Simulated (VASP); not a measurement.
# LaTl3 (Pm-3m) in VASP: notebook

LaTl3 is run at these levels: PBEsol; tasks: single point, relaxation of cell and atoms.

All numbers are computed with VASP 6.6.1; they aren't measurements. Logs are shortened: lines on timing, memory, paths and dates and some standing lists are left out, and cuts for length are marked.

**1. The cell of the first run**

Symmetry: Pm-3m, No. 221, cubic system. The conventional cell has a = 4.815 Å, b = 4.815 Å, c = 4.815 Å, α = 90.00°, β = 90.00°, γ = 90.00°. La (site symmetry m-3m) has 12 Tl at 3.40 Å within 4.5 Å. Tl (site symmetry 4/mmm) has 4 La at 3.40 Å and 8 Tl at 3.40 Å within 4.5 Å.

**2. Single point, PBEsol**

INCAR reads:

```
SYSTEM = LaTl3
ALGO     = Normal         ! electronic algorithm
EDIFF    = 1E-6           ! SCF threshold, eV
ENCUT    = 500            ! plane-wave cutoff, eV
GGA      = PS             ! functional
GGA_COMPAT= .False.      
ISIF     = 2              ! what is computed and relaxed
ISMEAR   = 0              ! smearing method
LASPH    = .True.         ! aspherical terms in the spheres
LCHARG   = .False.        ! write CHGCAR
LMAXMIX  = 6              ! l up to which the mixer works
LREAL    = .False.        ! projectors in reciprocal space
LWAVE    = .False.        ! write WAVECAR
NBANDS   = 33             ! bands
NELM     = 200            ! most SCF steps
PREC     = Accurate       ! precision mode
SIGMA    = 0.1            ! smearing width, eV
```

KPOINTS reads:

```
k-points
0
Gamma
  4 4 4
  0 0 0
```

POSCAR reads:

```
LaTl3
1.0
    4.8149422700      0.0000000000      0.0000000000
    0.0000000000      4.8149422700      0.0000000000
    0.0000000000      0.0000000000      4.8149422700
La Tl
1 3
Direct
    0.0000000000      0.0000000000      0.0000000000
    0.0000000000      0.5000000000      0.5000000000
    0.5000000000      0.5000000000      0.0000000000
    0.5000000000      0.0000000000      0.5000000000
```

Potentials or basis: VASP PAW PBE potentials, release 64 (La, Tl_d).

The run is started by

```
cat potpaw_PBE.64/La/POTCAR potpaw_PBE.64/Tl_d/POTCAR > POTCAR
mpirun -np 1 vasp_std > vasp.out
```

OUTCAR:

```text
SYSTEM = LaTl3
   EDIFF = 1E-6
   ENCUT = 500
   GGA = PS
   ISIF = 2
   ISMEAR = 0
   LASPH = .True.
   LREAL = .False.
   NELM = 200
   PREC = Accurate

 ion  position               nearest neighbor table
   1  0.000  0.000  0.000-   2 3.40   3 3.40   4 3.40   2 3.40   4 3.40   2 3.40   3 3.40   2 3.40
                             3 3.40   4 3.40   4 3.40   3 3.40
   2  0.000  0.500  0.500-   1 3.40   3 3.40   4 3.40   1 3.40   3 3.40   1 3.40   4 3.40   1 3.40
                             3 3.40   4 3.40   3 3.40   4 3.40
   3  0.500  0.500  0.000-   1 3.40   2 3.40   4 3.40   2 3.40   4 3.40   1 3.40   4 3.40   4 3.40
                             1 3.40   2 3.40   2 3.40   1 3.40
   4  0.500  0.000  0.500-   1 3.40   2 3.40   3 3.40   1 3.40   3 3.40   2 3.40   3 3.40   3 3.40
                             1 3.40   2 3.40   1 3.40   2 3.40

  LATTYP: Found a simple cubic cell.
 ALAT       =     4.8149422700

  Lattice vectors:

 A1 = (   4.8149422700,   0.0000000000,   0.0000000000)
 A2 = (   0.0000000000,   4.8149422700,   0.0000000000)
 A3 = (   0.0000000000,   0.0000000000,   4.8149422700)

Analysis of symmetry for initial positions (statically):
=====================================================================
 Subroutine PRICEL returns:
 Original cell was already a primitive cell.

 Routine SETGRP: Setting up the symmetry group for a
 simple cubic supercell.

 Subroutine GETGRP returns: Found 48 space group operations
 (whereof 48 operations were pure point group operations)
 out of a pool of 48 trial point group operations.

The static configuration has the point symmetry O_h .

Analysis of symmetry for dynamics (positions and initial velocities):
=====================================================================
 Subroutine PRICEL returns:
 Original cell was already a primitive cell.

 Routine SETGRP: Setting up the symmetry group for a
 simple cubic supercell.

 Subroutine GETGRP returns: Found 48 space group operations
 (whereof 48 operations were pure point group operations)
 out of a pool of 48 trial point group operations.

The dynamic configuration has the point symmetry O_h .

 Subroutine INISYM returns: Found 48 space group operations
 (whereof 48 operations are pure point group operations),
 and found     1 'primitive' translations

----------------------------------------------------------------------------------------

                                     Primitive cell

[... 78 lines left out ...]
   NELM   =    200;   NELMIN=  2; NELMDL= -5     # of ELM steps
   EDIFF  = 0.1E-05   stopping-criterion for ELM
   LREAL  =      F    real-space projection
   EDIFFG = 0.1E-04   stopping-criterion for IOM
   NSW    =      0    number of steps for IOM
   IBRION =     -1    ionic relax: 0-MD 1-quasi-New 2-CG
   NFREE  =      0    steps in history (QN), initial steepest desc. (CG)
   ISIF   =      2    stress and relaxation
   ISYM   =      2    0-nonsym 1-usesym 2-fastsym
   POTIM  = 0.5000    time-step for ionic-motion
   TEBEG  =    0.0;   TEEND  =   0.0 temperature during run
   PSTRESS=    0.0 pullay stress
   NELECT =      50.0000    total number of electrons
   NUPDOWN=      -1.0000    fix difference up-down
   EMIN   =  10.00;   EMAX   =-10.00  energy-range for DOS
   EFERMI =   0.00;   METHOD = LEGACY
   ISMEAR =     0;   SIGMA  =   0.10  broadening in eV -4-tet -1-fermi 0-gaus
   EFERMI_NEDOS =   21; number of points for ismear=-14 and -15
   IALGO  =     38    algorithm
   IMIX   =      4    mixing-type and parameters
     AMIX     =   0.40;   BMIX     =  1.00
     AMIX_MAG =   1.60;   BMIX_MAG =  1.00
  volume/ion in A,a.u.               =      27.91       188.33
  Fermi-wavevector in a.u.,A,eV,Ry     =   1.252585  2.367042 21.347109  1.568968
  Thomas-Fermi vector in A             =   2.386478
   LORBIT       =      0    0 simple, 1 ext, 2 COOP (PROOUT), +10 PAW based schemes
   GGA     = PS    functional components
   LHFCALC =     F    Hartree Fock is set to
   AEXX    =    0.0000 exact exchange contribution
   IVDW    =     0    specifies the selected vdW correction
   LEPSILON=     F    determine dielectric tensor
   LRPA    =     F    only Hartree local field effects (RPA)
 non-spin polarized calculation
 Gauss-broadening in eV      SIGMA  =   0.10
  energy-cutoff  :      500.00
  volume of cell :      111.63
 maximum number of plane-waves:      2897
 NGX is ok and might be reduce to    36
   NGX = 17   NGY = 17   NGZ = 17

 number of electron      50.0000028 magnetization

 Free energy of the ion-electron system (eV)
  ---------------------------------------------------
  ext. energy  EPLUGINS =         0.00000000
  ---------------------------------------------------
  free energy    TOTEN  =       -14.94416663 eV

  energy without entropy =      -14.92845286  energy(sigma->0) =      -14.93630974

 E-fermi :   7.8166     XC(G=0): -10.6261

 val. band max:        7.7515216995   @ k =   0.2500   0.0000   0.0000
 cond. band min:       7.8209924639   @ k =   0.5000   0.2500   0.0000
 fundamental gap:      0.0694707644
 Fermi energy:         7.8165858903

 k-point     1 :       0.0000    0.0000    0.0000
  band No.  band energies     occupation
      1     -25.1317      2.00000
      2      -8.8599      2.00000
      3      -8.8599      2.00000
      4      -8.8599      2.00000
      5      -4.0372      2.00000
      6      -4.0372      2.00000
[... 349 lines left out ...]
     32       9.6109      0.00000
     33       9.7388      0.00000

------------------------ aborting loop because EDIFF is reached ----------------------------------------

  FORCE on cell =-STRESS in cart. coord.  units (eV):
  Direction    XX          YY          ZZ          XY          YZ          ZX
  --------------------------------------------------------------------------------------
  -------------------------------------------------------------------------------------
  Total       -0.4003124     -0.4003124     -0.4003124      0.0000000      0.0000000     -0.0000000
  in kB       -5.7456133     -5.7456133     -5.7456133      0.0000000      0.0000000     -0.0000000
  external PRESSURE =      -5.7456133 kB  Pullay stress =       0.0000000 kB

 VOLUME and BASIS-vectors are now :
 -----------------------------------------------------------------------------
  energy-cutoff  :      500.00
  volume of cell :      111.63
      direct lattice vectors                 reciprocal lattice vectors
     4.814942270  0.000000000  0.000000000     0.207686810  0.000000000  0.000000000
     0.000000000  4.814942270  0.000000000     0.000000000  0.207686810  0.000000000
     0.000000000  0.000000000  4.814942270     0.000000000  0.000000000  0.207686810

 POSITION                                       TOTAL-FORCE (eV/Angst)
 -----------------------------------------------------------------------------------
      0.00000      0.00000      0.00000         0.000000      0.000000      0.000000
      0.00000      2.40747      2.40747         0.000000      0.000000      0.000000
      2.40747      2.40747      0.00000         0.000000      0.000000      0.000000
      2.40747      0.00000      2.40747         0.000000      0.000000      0.000000
 -----------------------------------------------------------------------------------
    total drift:                                0.000000      0.000000      0.000000

  FREE ENERGIE OF THE ION-ELECTRON SYSTEM (eV)
  ---------------------------------------------------
  free  energy   TOTEN  =       -14.9441666315 eV

  energy  without entropy=      -14.9284528575  energy(sigma->0) =      -14.93630974
```

OSZICAR:

```text
N       E                     dE             d eps       ncg     rms          rms(c)
DAV:   1     0.462388842342E+03    0.46239E+03   -0.21574E+04   708   0.193E+03
DAV:   2     0.418163881393E+02   -0.42057E+03   -0.36723E+03   735   0.367E+02
DAV:   3    -0.112562662559E+02   -0.53073E+02   -0.50549E+02   764   0.135E+02
DAV:   4    -0.153526153081E+02   -0.40963E+01   -0.40247E+01  1083   0.313E+01
DAV:   5    -0.155297279126E+02   -0.17711E+00   -0.17666E+00   999   0.569E+00    0.518E+00
DAV:   6    -0.149943060202E+02    0.53542E+00   -0.21452E+00   924   0.799E+00    0.360E+00
DAV:   7    -0.149534674421E+02    0.40839E-01   -0.14617E-01  1069   0.250E+00    0.216E+00
DAV:   8    -0.149428531691E+02    0.10614E-01   -0.39445E-02   950   0.113E+00    0.257E-01
DAV:   9    -0.149433622839E+02   -0.50911E-03   -0.50200E-03  1133   0.431E-01    0.107E-01
DAV:  10    -0.149438683832E+02   -0.50610E-03   -0.13726E-03  1046   0.133E-01    0.728E-02
DAV:  11    -0.149441529078E+02   -0.28452E-03   -0.16194E-03   927   0.132E-01    0.143E-02
DAV:  12    -0.149441653767E+02   -0.12469E-04   -0.21078E-04  1095   0.579E-02    0.135E-02
DAV:  13    -0.149441672644E+02   -0.18877E-05   -0.35003E-05   916   0.249E-02    0.604E-03
DAV:  14    -0.149441666315E+02    0.63295E-06   -0.74408E-06  1007   0.139E-02
   1 F= -.14944167E+02 E0= -.14936310E+02  d E =-.157138E-01
```

It took 68 s on 1 thread of Intel Xeon 8481C, shared host; peak memory 0.22 GiB.

What came out:

```yaml
Free_energy: -14.9442 eV
Pressure: -0.6 GPa
Band_gap_on_the_k_mesh: zero (bands 25 and 26 overlap by 1.41 eV)
```

Caveat: the PAW data sets were made with another functional, which shifts forces and pressure a little; spin-orbit coupling is left out, which moves the levels of the heavy elements.

**3. Single point, PBEsol**

This run uses another cell than the first one, of 27.59 Å³/atom.

INCAR reads:

```
SYSTEM = LaTl3
PREC = Accurate
ENCUT = 500
EDIFF = 1E-6
ISMEAR = 0
SIGMA = 0.05
LREAL = .FALSE.
LASPH = .TRUE.
NELM = 200
ALGO = Normal
ISIF = 2
LWAVE = .FALSE.
LCHARG = .TRUE.
GGA = PS
LELF = .TRUE.
LVHAR = .TRUE.
NBANDS = 33
GGA_COMPAT = .FALSE.
LMAXMIX = 6
```

KPOINTS reads:

```
regular mesh
0
G
  6 6 6
  0 0 0
```

POSCAR reads:

```
LaTl3
1.0
    4.7966748788      0.0000000000      0.0000000000
    0.0000000000      4.7966748788      0.0000000000
    0.0000000000      0.0000000000      4.7966748788
La Tl
1 3
Direct
    0.0000000000      0.0000000000      0.0000000000
    0.0000000000      0.5000000000      0.5000000000
    0.5000000000      0.5000000000      0.0000000000
    0.5000000000      0.0000000000      0.5000000000
```

Potentials or basis: VASP PAW PBE potentials, release 64 (La, Tl_d).

The run is started by

```
cat potpaw_PBE.64/La/POTCAR potpaw_PBE.64/Tl_d/POTCAR > POTCAR
mpirun -np 1 vasp_std > vasp.out
```

Run time: 1.8 min. Hardware: 1 thread of Intel Xeon 8481C, shared host; peak memory 0.24 GiB.

Results (log left out):

```yaml
Free_energy: -14.9145 eV
Pressure: -0.1 GPa
Band_gap_on_the_k_mesh: zero (bands 25 and 26 overlap by 1.49 eV)
```

Levels at points of the mesh, in eV from the Fermi level:
```
           k point  band 22  band 23  band 24  band 25  band 26  band 27  band 28  band 29
(0.00, 0.00, 0.00)    -4.06    -0.93    -0.93    -0.93     1.52     1.52     1.52     2.00
(0.50, 0.00, 0.00)    -3.56    -1.19    -1.19    -0.78     1.35     1.35     1.69     1.80
(0.50, 0.50, 0.00)    -5.89    -2.94    -0.22    -0.22     1.10     1.53     1.53     1.59
(0.50, 0.50, 0.50)    -5.84    -3.11    -1.25    -1.25    -1.25     1.94     1.94     1.94
```

Caveat: the PAW data sets were made with another functional, which shifts forces and pressure a little; spin-orbit coupling is left out, which moves the levels of the heavy elements.

**4. Relaxation of cell and atoms, PBEsol**

INCAR reads:

```
  PREC = Accurate
  ENCUT = 500
  EDIFF = 1E-7
  ISMEAR = 0
  SIGMA = 0.05
  LREAL = F
  LASPH = T
  NELM = 200
  ALGO = Normal
  ISIF = 3
  LWAVE = F
  LCHARG = F
  GGA = PS
  IBRION = 2
  NSW = 100
  EDIFFG = -0.005
  GGA_COMPAT = F
  NELMIN = 4
  LMAXMIX = 6
```

KPOINTS reads:

```
regular mesh
0
Gamma
  6 6 6
```

POSCAR reads:

```
LaTl3
1.0
    4.8149422700      0.0000000000      0.0000000000
    0.0000000000      4.8149422700      0.0000000000
    0.0000000000      0.0000000000      4.8149422700
La Tl
1 3
Direct
    0.0000000000      0.0000000000      0.0000000000
    0.0000000000      0.5000000000      0.5000000000
    0.5000000000      0.5000000000      0.0000000000
    0.5000000000      0.0000000000      0.5000000000
```

The run is started by

```
cat potpaw_PBE.64/La/POTCAR potpaw_PBE.64/Tl_d/POTCAR > POTCAR
mpirun -np 1 vasp_std > vasp.out
```

Wall time 3.6 min (1 thread of Intel Xeon 8481C, shared host); peak memory 0.25 GiB.

It converged, with:

```yaml
Free_energy: -14.9152 eV
Relaxed_volume: 27.55 Å³/atom
Relaxed_cell: a = 4.794 Å, b = 4.794 Å, c = 4.794 Å, α = 90.00°, β = 90.00°, γ = 90.00°
Space_group_after_relaxing_to_0.1_Å: Pm-3m (No. 221)
Energy_gained_by_relaxing: 0.8 meV/atom
Ionic_steps: 3
Pressure_after_relaxing: 0.0 GPa
Band_gap_on_the_k_mesh: zero (bands 25 and 26 overlap by 1.49 eV)
```

Step by step:
```csv
step,energy change (eV),largest force (eV/Å),pressure (GPa),volume (Å³)
1,0.0000,0.0000,-0.69,111.63
2,-0.0027,0.0000,0.25,109.71
3,-0.0031,0.0000,0.00,110.19
```

Final structure:
```
CELL_PARAMETERS angstrom
4.79425 0.00000 0.00000
0.00000 4.79425 0.00000
0.00000 0.00000 4.79425
ATOMIC_POSITIONS crystal
La 0.00000 0.00000 0.00000
Tl 0.00000 0.50000 0.50000
Tl 0.50000 0.50000 0.00000
Tl 0.50000 0.00000 0.50000
```

Levels at points of the mesh, in eV from the Fermi level:
```tsv
k point	band 22	band 23	band 24	band 25	band 26	band 27	band 28	band 29
(0.00, 0.00, 0.00)	-4.06	-0.93	-0.93	-0.93	1.52	1.52	1.52	2.00
(0.50, 0.00, 0.00)	-3.55	-1.19	-1.19	-0.78	1.35	1.35	1.70	1.81
(0.50, 0.50, 0.00)	-5.89	-2.94	-0.22	-0.22	1.10	1.53	1.53	1.60
(0.50, 0.50, 0.50)	-5.84	-3.11	-1.25	-1.25	-1.25	1.94	1.94	1.94
```

Caveat: the PAW data sets were made with another functional, which shifts forces and pressure a little; spin-orbit coupling is left out, which moves the levels of the heavy elements.

**5. Summary**

```tsv
task	cell	k mesh	smearing	gap on the mesh (eV)	pressure (GPa)
single point	a = 4.815 Å, 4 atoms	4 × 4 × 4	gaussian 0.1 eV	none	-0.6
single point	a = 4.797 Å, 4 atoms	6 × 6 × 6	gaussian 0.05 eV	none	-0.1
relaxation of cell and atoms	relaxed from a = 4.815 Å, 4 atoms	6 × 6 × 6	gaussian 0.05 eV	none	0.0
```

Alike in all rows: level PBEsol; potentials or basis VASP PAW PBE potentials, release 64 (La, Tl_d); no spin polarisation; cutoff (eV) 500.

Caveats: the PAW data sets were made with another functional, which shifts forces and pressure a little; spin-orbit coupling is left out, which moves the levels of the heavy elements.

Absolute energies hang on the potentials; compare differences alone.

The gap in the log of VASP goes by the Fermi energy; the results here count the filled bands.